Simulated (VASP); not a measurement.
# Al9HC in VASP: a series of runs

One slab, Al9HC, is run at these levels: PBE; tasks: single point.

All numbers are computed with VASP 6.6.1; they aren't measurements. Logs are shortened: lines on timing, memory, paths and dates and some standing lists are left out, and cuts for length are marked.

### 1 The structure

The cell holds a slab with vacuum, 22 atoms: a = 5.728 Å, b = 8.591 Å, c = 19.677 Å, α = 90.00°, β = 90.00°, γ = 60.00°.

The cell was built by a generator and needn't be a form met in nature.

### 2 Single point, PBE

INCAR reads:

```
SYSTEM = Al9HC
PREC = Accurate
ENCUT = 520
EDIFF = 1E-7
ISMEAR = -1
SIGMA = 0.15
LREAL = Auto
LASPH = .True.
NELM = 80
ALGO = Fast
ISIF = 2
LWAVE = .False.
LCHARG = .False.
GGA = PE
NBANDS = 49
```

KPOINTS reads:

```
Automatic mesh
0
Gamma
  3 2 1
  0 0 0
```

POSCAR reads:

```
Al9HC
1.0
    5.7275650000      0.0000000000      0.0000000000
    4.2956740000      7.4403250000      0.0000000000
    0.0000000000      0.0000000000     19.6765370000
Al C H
18 2 2
Direct
    0.1666684695      0.1111107378      0.0508219510
    0.6666715249      0.1111107378      0.0508219510
    0.1666708227      0.4444429511      0.0508219510
    0.6666738781      0.4444429511      0.0508219510
    0.1666731759      0.7777751644      0.0508219510
    0.6666762313      0.7777751644      0.0508219510
   -0.1666936560      0.2222349158      0.1695877684
    0.3331830350      0.2224499602      0.1700146728
   -0.1670316647      0.5553924056      0.1698520426
    0.3339316592      0.5553924056      0.1698876179
   -0.1659335161      0.8889396633      0.1698113850
    0.3325633504      0.8888993424      0.1698113850
    0.0002633389     -0.0001881638      0.2896088880
    0.5001596604     -0.0002553652      0.2894259290
   -0.0008627091      0.3336010188      0.2894106824
    0.5003295645      0.3336682201      0.2893039563
    0.0000610391      0.6667988294      0.2894818331
    0.4999715894      0.6665031433      0.2894615043
    0.7889064119      0.1786884309      0.4568131069
    1.0095163220      0.1702479394      0.4567470384
    0.6371601505      0.1853548064      0.4916566365
    1.1618054671      0.1630439531      0.4915092529
```

Potentials or basis: VASP PAW PBE potentials, release 64 (Al, C, H).

Started as:

```bash
$ cat potpaw_PBE.64/Al/POTCAR potpaw_PBE.64/C/POTCAR potpaw_PBE.64/H/POTCAR > POTCAR
$ mpirun -np 1 vasp_std > vasp.out
```

OUTCAR:

```text
SYSTEM = Al9HC
   PREC = Accurate
   ENCUT = 520
   EDIFF = 1E-7
   ISMEAR = -1
   LREAL = Auto
   LASPH = .True.
   NELM = 80
   ISIF = 2
   GGA = PE

 ion  position               nearest neighbor table
   1  0.167  0.111  0.051-   7 2.86   4 2.86   2 2.86   3 2.86   5 2.86   2 2.86   6 2.86  12 2.87
                             8 2.87
   2  0.667  0.111  0.051-   7 2.86   1 2.86   3 2.86   4 2.86   6 2.86   5 2.86   1 2.86  11 2.87
                             8 2.87
   3  0.167  0.444  0.051-   6 2.86   4 2.86   2 2.86   5 2.86   1 2.86   4 2.86   9 2.87  10 2.87
                             8 2.87
   4  0.667  0.444  0.051-   7 2.86   1 2.86   3 2.86   5 2.86   6 2.86   2 2.86   3 2.86   9 2.87
                            10 2.87
   5  0.167  0.778  0.051-   6 2.86   4 2.86   3 2.86   1 2.86   2 2.86   6 2.86  12 2.86  11 2.86
                            10 2.87
   6  0.667  0.778  0.051-   3 2.86   5 2.86   4 2.86   2 2.86   5 2.86   1 2.86   9 2.87  12 2.87
                            11 2.87
   7  0.833  0.222  0.170-  10 2.86  11 2.86   9 2.86  12 2.86   4 2.86   2 2.86   1 2.86   8 2.86
                             8 2.86  16 2.88  15 2.88  13 2.88
   8  0.333  0.222  0.170-  10 2.86   9 2.86   7 2.86   7 2.86  11 2.87  12 2.87   3 2.87   2 2.87
                             1 2.87  16 2.87  15 2.87  14 2.88
   9  0.833  0.555  0.170-  10 2.86   7 2.86   8 2.86   4 2.87  12 2.87   6 2.87   3 2.87  11 2.87
[... 4 lines left out ...]
                            12 2.87  17 2.88  13 2.88  14 2.88
  12  0.333  0.889  0.170-  11 2.86  10 2.86   7 2.86   5 2.86   9 2.87   1 2.87   8 2.87   6 2.87
                            11 2.87  13 2.88  18 2.88  14 2.88
  13  0.000  1.000  0.290-  17 2.86  18 2.86  14 2.86  15 2.86  14 2.86  16 2.87  12 2.88  11 2.88
                             7 2.88
  14  0.500  1.000  0.289-  17 2.86  13 2.86  18 2.86  13 2.86  15 2.87  16 2.87   8 2.88  12 2.88
                            11 2.88
  15  0.999  0.334  0.289-  16 2.86  18 2.86  13 2.86  17 2.87  14 2.87  16 2.87   9 2.87   8 2.87
                             7 2.88
  16  0.500  0.334  0.289-  15 2.86  18 2.86  17 2.86  13 2.87  14 2.87  15 2.87  10 2.87   8 2.87
                             7 2.88
  17  0.000  0.667  0.289-  13 2.86  14 2.86  18 2.86  16 2.86  15 2.87  18 2.87  11 2.88  10 2.88
                             9 2.88
  18  0.500  0.667  0.289-  16 2.86  15 2.86  17 2.86  13 2.86  14 2.86  17 2.87  10 2.87   9 2.88
                            12 2.88
  19  0.789  0.179  0.457-  21 1.09  20 1.23
  20  0.010  0.170  0.457-  22 1.09  19 1.23
  21  0.637  0.185  0.492-  19 1.09
  22  0.162  0.163  0.492-  20 1.09

  LATTYP: Found a simple monoclinic cell.
 ALAT       =     5.7275650000
 B/A-ratio  =     3.4354105104
 C/A-ratio  =     1.3228756151
 COS(beta)  =    -0.1889822093

  Lattice vectors:

 A1 = (   5.7275650000,   0.0000000000,   0.0000000000)
 A2 = (   0.0000000000,   0.0000000000, -19.6765370000)
 A3 = (  -1.4318910000,   7.4403250000,   0.0000000000)
[... 178 lines left out ...]
   EMIN   =  10.00;   EMAX   =-10.00  energy-range for DOS
   EFERMI =   0.00;   METHOD = LEGACY
   ISMEAR =    -1;   SIGMA  =   0.15  broadening in eV -4-tet -1-fermi 0-gaus
   EFERMI_NEDOS =   21; number of points for ismear=-14 and -15
   IALGO  =     68    algorithm
   IMIX   =      4    mixing-type and parameters
     AMIX     =   0.40;   BMIX     =  1.00
     AMIX_MAG =   1.60;   BMIX_MAG =  1.00
  volume/ion in A,a.u.               =      38.11       257.21
  Fermi-wavevector in a.u.,A,eV,Ry     =   0.694435  1.312291  6.561264  0.482239
  Thomas-Fermi vector in A             =   1.776927
   LORBIT       =      0    0 simple, 1 ext, 2 COOP (PROOUT), +10 PAW based schemes
   GGA     = PE    functional components
   LHFCALC =     F    Hartree Fock is set to
   AEXX    =    0.0000 exact exchange contribution
   IVDW    =     0    specifies the selected vdW correction
   LEPSILON=     F    determine dielectric tensor
   LRPA    =     F    only Hartree local field effects (RPA)
 non-spin polarized calculation
 RMM-DIIS sequential band-by-band and
  energy-cutoff  :      520.00
  volume of cell :      838.51
 maximum number of plane-waves:     22604
 NGX is ok and might be reduce to    42
   NGX = 21   NGY = 31   NGZ = 73

 number of electron      64.0000001 magnetization

 Free energy of the ion-electron system (eV)
  ---------------------------------------------------
  ext. energy  EPLUGINS =         0.00000000
  ---------------------------------------------------
  free energy    TOTEN  =       -85.99384077 eV

  energy without entropy =      -85.20054861  energy(sigma->0) =      -85.59719469

 E-fermi :   0.5039     XC(G=0):  -5.0159

 val. band max:        0.4898283842   @ k =   0.0000   0.5000   0.0000
 cond. band min:       0.6280736577   @ k =   0.3333   0.0000   0.0000
 fundamental gap:      0.1382452734
 Fermi energy:         0.5039229525

 k-point     1 :       0.0000    0.0000    0.0000
  band No.  band energies     occupation
      1     -14.4230      2.00000
      2      -9.7809      2.00000
      3      -9.2164      2.00000
      4      -8.0723      2.00000
      5      -7.5189      2.00000
      6      -7.1412      2.00000
[... 177 lines left out ...]
     43       2.9993      0.00000
     44       3.0164      0.00000
 [bands above 44 left out]

------------------------ aborting loop because EDIFF is reached ----------------------------------------

  FORCE on cell =-STRESS in cart. coord.  units (eV):
  Direction    XX          YY          ZZ          XY          YZ          ZX
  --------------------------------------------------------------------------------------
  -------------------------------------------------------------------------------------
  Total       -7.3169898     -7.9604142     -0.7126651      0.0430503      0.0582142     -0.0415308
  in kB      -13.9808132    -15.2102254     -1.3617127      0.0822577      0.1112317     -0.0793543
  external PRESSURE =     -10.1842504 kB  Pullay stress =       0.0000000 kB

 VOLUME and BASIS-vectors are now :
 -----------------------------------------------------------------------------
  energy-cutoff  :      520.00
  volume of cell :      838.51
      direct lattice vectors                 reciprocal lattice vectors
     5.727565000  0.000000000  0.000000000     0.174594265 -0.100802054  0.000000000
     4.295674000  7.440325000  0.000000000     0.000000000  0.134402731  0.000000000
     0.000000000  0.000000000 19.676537000     0.000000000  0.000000000  0.050821951

 POSITION                                       TOTAL-FORCE (eV/Angst)
 -----------------------------------------------------------------------------------
      1.43190      0.82670      1.00000        -0.011763     -0.000835     -0.064614
      4.29570      0.82670      1.00000         0.008966      0.005209     -0.064468
      2.86380      3.30680      1.00000        -0.002885     -0.006996     -0.051077
      5.72760      3.30680      1.00000         0.001294     -0.009523     -0.059120
      4.29570      5.78690      1.00000         0.006824      0.011776     -0.050637
      7.15950      5.78690      1.00000        -0.007263      0.002546     -0.034365
[... 14 lines left out ...]
      4.44560      1.37910      9.67410        -0.442068      0.019218     -0.969865
      1.62714      1.21310      9.67120         0.448055     -0.032412     -0.970801
 -----------------------------------------------------------------------------------
    total drift:                               -0.003538     -0.005236     -0.011333

  FREE ENERGIE OF THE ION-ELECTRON SYSTEM (eV)
  ---------------------------------------------------
  free  energy   TOTEN  =       -85.9938407744 eV

  energy  without entropy=      -85.2005486083  energy(sigma->0) =      -85.59719469
```

OSZICAR:

```text
N       E                     dE             d eps       ncg     rms          rms(c)
DAV:   1     0.221998288006E+03    0.22200E+03   -0.19852E+04   392   0.945E+02
DAV:   2    -0.629914815223E+02   -0.28499E+03   -0.26958E+03   518   0.165E+02
DAV:   3    -0.912935025657E+02   -0.28302E+02   -0.27717E+02   552   0.464E+01
[... 15 lines left out ...]
RMM:  19    -0.859938144325E+02   -0.66495E-04   -0.17884E-05   513   0.920E-03    0.392E-03
RMM:  20    -0.859938223875E+02   -0.79550E-05   -0.41618E-06   493   0.464E-03    0.354E-03
RMM:  21    -0.859938293005E+02   -0.69130E-05   -0.70186E-07   393   0.228E-03    0.242E-03
RMM:  22    -0.859938407423E+02   -0.11442E-04   -0.30473E-06   463   0.283E-03    0.146E-03
RMM:  23    -0.859938407744E+02   -0.32148E-07   -0.15530E-07   378   0.122E-03
   1 F= -.85993841E+02 E0= -.85597195E+02  d E =-.793292E+00
```

Wall time 3.7 min (1 thread of Intel Xeon 6975P-C (Granite Rapids), shared host); peak memory 0.9 GiB.

Results:

- Free energy: -85.9938 eV
- Largest force: 1.109 eV/Å
- Band gap on the k mesh: none (metal or under the smearing width)

Forces on the atoms (eV/Å):
```
Al  -0.012 -0.001 -0.065
Al   0.009  0.005 -0.064
Al  -0.003 -0.007 -0.051
Al   0.001 -0.010 -0.059
Al   0.007  0.012 -0.051
Al  -0.007  0.003 -0.034
Al   0.007 -0.003  0.012
Al  -0.005 -0.001  0.033
Al   0.005  0.000  0.036
Al   0.000 -0.003  0.038
Al   0.000 -0.001  0.036
Al   0.003  0.008  0.028
Al   0.003  0.012  0.040
Al  -0.016  0.007  0.050
Al   0.011 -0.023  0.075
Al   0.004 -0.023  0.084
Al  -0.002 -0.001  0.010
Al   0.003  0.003  0.013
C    0.632 -0.010  0.910
C   -0.646  0.045  0.900
H   -0.442  0.019 -0.970
H    0.448 -0.032 -0.971
```

Caveat: the k mesh is coarse (spacing up to 0.42 Å⁻¹), so the values aren't converged; the standard files for N, O and F lose accuracy on very short bonds.

### 3 Single point, PBE

INCAR reads:

```
SYSTEM = Al9HC
PREC = Accurate ; ENCUT = 520
EDIFF = 1E-6 ; ISMEAR = -1
SIGMA = 0.15 ; LREAL = Auto
LASPH = .True. ; NELM = 60
ALGO = Fast ; ISIF = 2
LWAVE = .False. ; LCHARG = .False.
GGA = PE ; NBANDS = 49
```

KPOINTS is that of step 2.

POSCAR reads:

```
Al9HC
1.0
    5.7275650000      0.0000000000      0.0000000000
    4.2956740000      7.4403250000      0.0000000000
    0.0000000000      0.0000000000     19.6765370000
Al C H
18 2 2
Direct
    0.1666684695      0.1111107378      0.0508219510
    0.6666715249      0.1111107378      0.0508219510
    0.1666708227      0.4444429511      0.0508219510
    0.6666738781      0.4444429511      0.0508219510
    0.1666731759      0.7777751644      0.0508219510
    0.6666762313      0.7777751644      0.0508219510
   -0.1660415315      0.2220870728      0.1704466594
    0.3329774764      0.2225843629      0.1714935916
   -0.1670437221      0.5553386445      0.1711429201
    0.3344898311      0.5551370404      0.1712953860
   -0.1655447305      0.8889799841      0.1712089887
    0.3322852531      0.8890606257      0.1709752077
    0.0009457040     -0.0003763276      0.2916214372
    0.4996488528     -0.0006451331      0.2909810807
   -0.0009964528      0.3338026229      0.2912860124
    0.5003736459      0.3340983089      0.2908286148
    0.0000416024      0.6667316280      0.2914232316
    0.5000092092      0.6664762628      0.2913368343
    0.8376994210      0.1823979463      0.4434418516
    1.0520955350      0.1659470520      0.4422577001
    0.6474636765      0.2002735096      0.4607416437
    1.2450451159      0.1464317755      0.4578142993
```

Potentials or basis: VASP PAW PBE potentials, release 64 (Al, C, H).

Started as:

```bash
$ cat potpaw_PBE.64/Al/POTCAR potpaw_PBE.64/C/POTCAR potpaw_PBE.64/H/POTCAR > POTCAR
$ mpirun -np 1 vasp_std > vasp.out
```

Wall time 4 min (1 thread of Intel Xeon 6975P-C (Granite Rapids), shared host); peak memory 0.9 GiB.

Results (log left out):

| Quantity | Value |
| --- | --- |
| Free energy | -86.4626 eV |
| Largest force | 5.943 eV/Å |
| Band gap on the k mesh | none (metal or under the smearing width) |

Forces on the atoms (eV/Å):
```
Al   0.001 -0.002 -0.014
Al  -0.006  0.009 -0.001
Al  -0.001 -0.020  0.018
Al   0.002 -0.010  0.002
Al   0.014  0.015  0.017
Al  -0.013  0.011  0.038
Al   0.005 -0.005 -0.010
Al   0.005 -0.002 -0.055
Al   0.011 -0.008 -0.018
Al  -0.004  0.002 -0.017
Al  -0.003  0.008 -0.016
Al   0.008 -0.002 -0.029
Al  -0.008  0.011 -0.073
Al  -0.001  0.022 -0.039
Al   0.019 -0.014 -0.055
Al  -0.009 -0.021 -0.036
Al   0.002  0.000  0.000
Al   0.001  0.001 -0.007
C   -5.844  0.682  0.837
C    5.806 -0.682  0.575
H    0.105 -0.013 -0.558
H   -0.089  0.018 -0.560
```

Levels at points of the mesh, in eV from the Fermi level:
```
           k point  band 28  band 29  band 30  band 31  band 32  band 33  band 34  band 35  band 36  band 37
(0.00, 0.00, 0.00)    -0.45    -0.40    -0.30    -0.14    -0.13    -0.07     0.18     0.18     0.69     1.25
(0.00, 0.50, 0.00)    -1.39    -1.37    -0.31    -0.27    -0.13    -0.13    -0.08    -0.05     1.16     1.29
```

Caveat: the k mesh is coarse (spacing up to 0.42 Å⁻¹), so the values aren't converged; the standard files for N, O and F lose accuracy on very short bonds.

### 4 Single point, PBE

INCAR reads:

```
SYSTEM = Al9HC
PREC = Accurate
ENCUT = 520
EDIFF = 1E-6
ISMEAR = -1
SIGMA = 0.15
LREAL = Auto
LASPH = .True.
NELM = 80
ALGO = Fast
ISIF = 2
LWAVE = .False.
LCHARG = .True.
GGA = PE
LELF = .True.
LVHAR = .True.
NBANDS = 49
```

KPOINTS reads:

```
regular mesh
0
Gamma
  3 2 1
  0 0 0
```

POSCAR reads:

```
Al9HC
1.0
    5.7275650000      0.0000000000      0.0000000000
    4.2956740000      7.4403250000      0.0000000000
    0.0000000000      0.0000000000     19.6765370000
Al C H
18 2 2
Direct
    0.1666684695      0.1111107378      0.0508219510
    0.6666715249      0.1111107378      0.0508219510
    0.1666708227      0.4444429511      0.0508219510
    0.6666738781      0.4444429511      0.0508219510
    0.1666731759      0.7777751644      0.0508219510
    0.6666762313      0.7777751644      0.0508219510
   -0.1647165923      0.2220198714      0.1711480023
    0.3334119848      0.2225171615      0.1718188521
   -0.1661961192      0.5550698390      0.1718340987
    0.3349637426      0.5554596069      0.1722101811
   -0.1650492110      0.8890875063      0.1721593591
    0.3330113637      0.8886977383      0.1714326052
    0.0000705614     -0.0000940819      0.2932019999
    0.4986705951     -0.0009004983      0.2918196429
    0.0011143545      0.3333859744      0.2932985616
    0.5018170405      0.3335472577      0.2923532733
    0.0000263142      0.6664493823      0.2933900411
    0.5001415054      0.6664628225      0.2929275614
    0.8665879980      0.1897632160      0.4383545743
    1.1042935487      0.1592269155      0.4329776119
    0.6691062508      0.2251917759      0.4116781322
    1.2818641042      0.1299540007      0.3983221235
```

Started as:

```bash
$ cat potpaw_PBE.64/Al/POTCAR potpaw_PBE.64/C/POTCAR potpaw_PBE.64/H/POTCAR > POTCAR
$ mpirun -np 1 vasp_std > vasp.out
```

It took 4.1 min on 1 thread of Intel Xeon 6975P-C (Granite Rapids), shared host; peak memory 0.9 GiB.

It converged, with:

```yaml
Free_energy: -85.8359 eV
Largest_force: 1.857 eV/Å
Band_gap_on_the_k_mesh: none (metal or under the smearing width)
```

Forces in eV/Å, atoms in the order of the input:
```
Al   0.000 -0.012  0.008
Al  -0.007  0.016  0.035
Al   0.008 -0.019  0.037
Al  -0.002 -0.004  0.037
Al   0.027  0.014  0.044
Al  -0.022  0.009  0.064
Al  -0.006  0.007 -0.008
Al   0.012  0.000 -0.022
Al  -0.005 -0.002 -0.016
Al   0.007 -0.005 -0.012
Al  -0.004  0.008 -0.028
Al  -0.002 -0.006 -0.019
Al   0.008 -0.048 -0.111
Al   0.096 -0.100 -0.274
Al  -0.044  0.067 -0.161
Al  -0.052  0.066 -0.229
Al   0.006  0.000 -0.030
Al   0.001 -0.003 -0.043
C    1.234 -0.036 -1.365
C   -1.578  0.210 -0.955
H    0.999 -0.330  1.452
H   -0.674  0.169  1.597
```

Levels at points of the mesh, in eV from the Fermi level:
```
           k point  band 28  band 29  band 30  band 31  band 32  band 33  band 34  band 35  band 36  band 37
(0.00, 0.00, 0.00)    -0.44    -0.41    -0.32    -0.17    -0.12    -0.10     0.21     0.21     0.73     1.10
(0.00, 0.50, 0.00)    -1.40    -1.35    -0.39    -0.28    -0.14    -0.13    -0.11    -0.06     1.16     1.24
```

Caveat: the k mesh is coarse (spacing up to 0.42 Å⁻¹), so the values aren't converged; the standard files for N, O and F lose accuracy on very short bonds.
